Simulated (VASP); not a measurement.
Output of a VASP run:

**OSZICAR**
```
       N       E                     dE             d eps       ncg     rms          rms(c)
DAV:   1     0.436932000407E+03    0.43693E+03   -0.19030E+04   520   0.137E+03
DAV:   2     0.113478945588E+02   -0.42558E+03   -0.41573E+03   670   0.397E+02
DAV:   3    -0.246987504246E+02   -0.36047E+02   -0.35877E+02   580   0.135E+02
DAV:   4    -0.258390176968E+02   -0.11403E+01   -0.11384E+01   692   0.271E+01
DAV:   5    -0.258680166821E+02   -0.28999E-01   -0.28994E-01   592   0.369E+00    0.849E+00
DAV:   6    -0.233255388536E+02    0.25425E+01   -0.10872E+01   700   0.276E+01    0.331E+00
DAV:   7    -0.233188887839E+02    0.66501E-02   -0.10635E+00   564   0.562E+00    0.208E+00
DAV:   8    -0.232851398926E+02    0.33749E-01   -0.19063E-01   592   0.389E+00    0.548E-01
DAV:   9    -0.232803496637E+02    0.47902E-02   -0.45070E-02   800   0.143E+00    0.148E-01
DAV:  10    -0.232814522652E+02   -0.11026E-02   -0.31808E-03   612   0.494E-01    0.302E-02
DAV:  11    -0.232815150513E+02   -0.62786E-04   -0.25441E-04   680   0.116E-01    0.208E-02
DAV:  12    -0.232815130925E+02    0.19588E-05   -0.11337E-04   738   0.870E-02    0.133E-02
DAV:  13    -0.232815106184E+02    0.24741E-05   -0.22030E-05   768   0.358E-02    0.188E-03
DAV:  14    -0.232815108648E+02   -0.24640E-06   -0.15916E-06   414   0.919E-03
   1 F= -.23281511E+02 E0= -.23281511E+02  d E =-.455371E-18
```

OUTCAR:
```
------------------------ aborting loop because EDIFF is reached ----------------------------------------
  FORCE on cell =-STRESS in cart. coord.  units (eV):
  Direction    XX          YY          ZZ          XY          YZ          ZX
  --------------------------------------------------------------------------------------
  Total       -3.9706286     -3.9706286     -3.9706286      0.0000000      0.0000000      0.0000000
  in kB      -56.0886450    -56.0886450    -56.0886450      0.0000000      0.0000000      0.0000000
  external PRESSURE =     -56.0886450 kB  Pullay stress =       0.0000000 kB
  volume of cell :      113.42
      direct lattice vectors                 reciprocal lattice vectors
     4.840590000  0.000000000  0.000000000     0.206586387  0.000000000  0.000000000
     0.000000000  4.840590000  0.000000000     0.000000000  0.206586387  0.000000000
     0.000000000  0.000000000  4.840590000     0.000000000  0.000000000  0.206586387
  FREE ENERGIE OF THE ION-ELECTRON SYSTEM (eV)
  ---------------------------------------------------
  free  energy   TOTEN  =       -23.2815108648 eV

  energy  without entropy=      -23.2815108648  energy(sigma->0) =      -23.28151086
```
(Selected blocks of OUTCAR.)

File POSCAR:
```
CsPbF3
1
    4.8405900000     0.0000000000     0.0000000000
    0.0000000000     4.8405900000     0.0000000000
    0.0000000000     0.0000000000     4.8405900000
Cs Pb F
1 1 3
Direct
  0.5000000000   0.5000000000   0.5000000000
  0.0000000000   0.0000000000   0.0000000000
  0.0000000000   0.5000000000   0.0000000000
  0.5000000000   0.0000000000   0.0000000000
  0.0000000000   0.0000000000   0.5000000000
```

Task: Reconstruct the remaining input files.

Result: Several could match; the one computed here: the input of the run itself, PBEsol GGA, plane waves, VASP's PBE PAW potentials (set 64).

File KPOINTS:
```
Automatic mesh
0
Gamma
4 4 4
0 0 0
```

**INCAR**
```
SYSTEM = CsPbF3
PREC = Accurate; ENCUT = 400; LREAL = .FALSE.
LASPH = .TRUE.
EDIFF = 1E-6; NELM = 100; ALGO = Normal
LMAXMIX = 4
ISMEAR = 0; SIGMA = 0.01
GGA = PS
ISIF = 2
LWAVE = .FALSE.; LCHARG = .FALSE.
```

POTCAR, in this order: Cs_sv Pb_d F (PBE.64 set). Program: vasp_std.

At this cut-off the stress carries a Pulay error, which pulls relaxed volumes low.

The structure comes from a computed database's CsPbF3 entry (Pm-3m); how it stands against other phases isn't given here. The cell was not relaxed at this level.
